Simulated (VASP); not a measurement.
Consider the following.

```
CELL_PARAMETERS angstrom
      3.53322     0.00000     0.00000
      0.00000     3.44660     0.00000
      0.00000     0.00000     3.55582
ATOMIC_POSITIONS crystal
  Si 0.00000 0.00000 0.00000
  Ni 0.00000 0.50000 0.50000
  Ni 0.50000 0.00000 0.50000
  Ni 0.50590 0.50000 0.00000
```

All values below come from PBE GGA, VASP's PBE PAW potentials (set 64) (plane waves; VASP). Run with 400 eV cut-off, 8×8×8 Γ-centred mesh, first-order Methfessel-Paxton smearing of 0.10 eV, potentials Si Ni.

Question: Give the force on each atom (eV/Å).

Answer: 
```tsv
atom	Fx	Fy	Fz
Si1	0.062	0.000	0.000
Ni2	0.117	0.000	0.000
Ni3	-0.011	0.000	0.000
Ni4	-0.168	0.000	0.000
```

Question: Give the stress tensor in GPa (positive for a compressed cell).

Answer: 
```
-1.96   0.00   0.00
 0.00   1.39   0.00
 0.00   0.00  -3.05
```
The pressure is its mean diagonal, -1.20 GPa.

The compound is Ni3Si in the L1_2 structure. The cell was not relaxed at this level, atoms are displaced from their ideal sites. The run is not spin-polarised, so no magnetic state was tried.
